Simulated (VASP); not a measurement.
Here is a VASP 6.6.1 calculation.

POSCAR

```
HoN
1.0
    0.0000000000      2.4350020900      2.4350020900
    2.4350020900      0.0000000000      2.4350020900
    2.4350020900      2.4350020900      0.0000000000
Ho N
1 1
Direct
    0.5000000000      0.5000000000      0.5000000000
    0.0000000000      0.0000000000      0.0000000000
```

The input INCAR.step1:

```
SYSTEM = HoN
PREC = Accurate
ENCUT = 520
ISMEAR = 0
SIGMA = 0.05
LREAL = .FALSE.
LASPH = .TRUE.
NELM = 150
ISPIN = 2
MAGMOM = 4.38 -0.06
LMAXMIX = 6
LDAU = .TRUE.
LDAUTYPE = 1
LDAUL = 3 -1
LDAUU = 3 0
LDAUJ = 0.7 0
NBANDS = 24
GGA = PE
ALGO = Normal
EDIFF = 1E-4
LWAVE = .TRUE.
LCHARG = .FALSE.
```

The input INCAR.step2:

```
SYSTEM = HoN
PREC = Accurate
ENCUT = 520
EDIFF = 1E-7
ISMEAR = 0
SIGMA = 0.05
LREAL = .FALSE.
LASPH = .TRUE.
NELM = 150
ALGO = Normal
ISIF = 2
LWAVE = .FALSE.
LCHARG = .TRUE.
ISPIN = 2
MAGMOM = 4.38 -0.06
LORBIT = 11
LMAXMIX = 6
LDAU = .TRUE.
LDAUTYPE = 1
LDAUL = 3 -1
LDAUU = 3 0
LDAUJ = 0.7 0
LDAUPRINT = 1
METAGGA = R2SCAN
LMIXTAU = .TRUE.
LELF = .TRUE.
LVHAR = .TRUE.
NBANDS = 24
ISTART = 1
```

The input KPOINTS:

```
regular mesh
0
G
  7 7 7
  0 0 0
```

Potentials or basis: VASP PAW PBE potentials, release 64 (Ho, N).

Command:

```console
$ cat potpaw_PBE.64/Ho/POTCAR potpaw_PBE.64/N/POTCAR > POTCAR
$ cp INCAR.step1 INCAR
$ mpirun -np 1 vasp_std > vasp.out
$ cp INCAR.step2 INCAR
$ mpirun -np 1 vasp_std > vasp.out
```

Q: Predict the net moment.

A: 3.98 μB per cell.

Q: Estimate the band gap on the k mesh.

A: None (metal or under the smearing width).

Q: What does it give for the pressure?

A: 0.4 GPa.

Q: Predict the site moments.

A: Ho +3.75; N +0.09 μB.

Eigenvalues of the final occupation matrices:
```csv
site,spin,trace,eigenvalues
site 1 f,1,6.95,0.99 0.99 0.99 0.99 0.99 0.99 0.99
site 1 f,2,3.19,0.00 0.00 0.00 0.73 0.73 0.73 0.99
```

Caveat: the magnetic or orbital state may not be the lowest; the PAW data sets were made with another functional, which shifts forces and pressure a little; spin-orbit coupling is left out, which moves the levels of the heavy elements. The state reached can hang on the start; a lower one may exist.

The r2SCAN+U single point behind this (2 atoms in its input) took 2.2 min of wall time on one MPI rank of Intel Xeon 6975P-C (Granite Rapids). The host was shared with other jobs.
